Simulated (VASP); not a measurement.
A 71-atom supercell of AlN (wurtzite) holds Si on the Al site with a neighbouring N vacancy in charge state +1. It is relaxed twice with PBE, with the total moment held at 1 and at 3 μB, and the energies are then computed at these fixed geometries. These are HSE06 screened hybrid, VASP's PBE PAW potentials (set 64) (plane waves; VASP) values and carry that method's errors. Settings: PREC = Normal, LREAL = Auto, ISYM = 0, NELECT = 283.0, EDIFF = 1E-5, 400 eV cut-off, 1×1×1 Γ-centred mesh, Gaussian smearing of 0.050 eV, potentials Al N Si.

The cell is charged, with a uniform compensating background. The supercell is sampled at Γ alone, which is coarse: total energies, pressure and levels can be off, energies of defects by several tenths of an eV.

Which spin state lies lower, and by how much?

The state with 1 μB lies lower, by 3.31 eV.

The cell is a supercell with a defect, built from AlN (wurtzite). The cell's shape and the atomic positions come from PBE, not from a relaxation in HSE06.
